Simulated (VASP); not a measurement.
VASP runs on GdN (rock salt) share one base input (PBE GGA, plane waves, VASP's PBE PAW potentials (set 64)) and change the settings named in each case.

POSCAR:
```
GdN
1
    0.0000000000     2.5398000000     2.5398000000
    2.5398000000     0.0000000000     2.5398000000
    2.5398000000     2.5398000000     0.0000000000
Gd N
1 1
Direct
  0.0000000000   0.0000000000   0.0000000000
  0.5000000000   0.5000000000   0.5000000000
```

**INCAR**
```
SYSTEM = GdN
PREC = Accurate; ENCUT = 520; LREAL = .False.
LASPH = .True.
EDIFF = 1E-6; NELM = 100; ALGO = Normal
LMAXMIX = 6
ISMEAR = 0; SIGMA = 0.05
GGA = PE
ISIF = 2
LWAVE = .False.; LCHARG = .False.
```

File KPOINTS:
```
Automatic
0
Gamma
  8 8 8
0 0 0
```

POTCAR, in this order: Gd_3 N (PBE.64 set). Program: vasp_std.

```csv
change,pressure (GPa),electronic steps
base run,-8.04,13
NBANDS = 8,-8.02,12
NBANDS = 9,-8.05,12
NBANDS = 15,-8.04,14
NBANDS = 22,-8.05,13
```
 The 4f electrons are frozen in the core of the lanthanide potential, so 4f levels, which can set the real gap, and their magnetism are missing.

The compound is GdN in the rock salt structure. The cell was not relaxed at this level.
